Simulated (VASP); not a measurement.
**RbAlF3 (a cell with a defect): single point with PBE**

The system is RbAlF3 (a cell with a defect).

```
Rb Al F
1.0
     3.50347    0.00160   -0.01412
     0.00160    3.63677    0.00363
    -0.02433    0.00626    6.15421
Rb Al F
1 1 3
Cartesian
  1.6769 1.9012 2.9484
  3.3611 0.0410 0.0450
  1.5095 0.0768 0.0741
  3.3418 1.8600 6.1978
  0.0031 0.0560 1.8419
```

The cell was built by a generator and needn't be a form met in nature.

```json
{"Program": "VASP 6.6.1", "Task": "single point", "Functional": "PBE", "Potentials or basis": "VASP PAW PBE potentials, release 64 (Rb_sv, Al, F)", "Cutoff": "520 eV", "k mesh": "4 × 4 × 3", "Occupations": "fermi-dirac, width 0.1 eV", "Spin": "no spin polarisation", "Dipole correction": "no", "Further INCAR settings": "ALGO = Normal; EDIFF = 1e-06; NBANDS = 24"}
```

The pressure is 12.4 GPa, the largest force is 3.564 eV/Å and the band gap on the k mesh is none (metal or under the smearing width).

Forces in eV/Å, atoms in the order of the input:
```
Rb   0.105 -0.071  0.237
Al  -2.339 -0.094 -0.528
F    3.554 -0.114 -0.242
F   -0.453  0.316  0.047
F   -0.868 -0.037  0.486
```

Stress tensor (GPa, compression positive):
```
19.77 -0.03 -2.18
-0.03 10.58 -0.44
-2.18 -0.44  6.87
```

Levels at points of the mesh, in eV from the Fermi level:
```tsv
k point	band 13	band 14	band 15	band 16	band 17	band 18	band 19	band 20	band 21	band 22
(0.00, 0.00, 0.00)	-7.70	-7.46	-6.98	-6.84	-1.51	2.89	3.15	4.40	5.25	6.46
(0.50, 0.00, 0.00)	-8.31	-7.52	-7.18	-6.84	0.29	2.63	4.04	4.46	6.38	6.66
(0.00, 0.50, 0.00)	-7.93	-7.61	-6.97	-6.89	0.18	2.48	3.91	4.40	6.81	6.94
(0.50, 0.50, 0.00)	-8.16	-6.74	-6.68	-6.66	0.98	3.80	3.92	4.58	4.97	6.44
```

It took 43 s on 1 thread of Intel(R) Xeon(R) Platinum 8488C (Sapphire Rapids), on a shared host, peak memory 0.2 GiB.

Caveat: the k mesh is coarse (spacing up to 0.45 Å⁻¹), so the values aren't converged; an odd number of electrons without spin polarisation forces a metal; a magnetic or distorted state may lie lower.
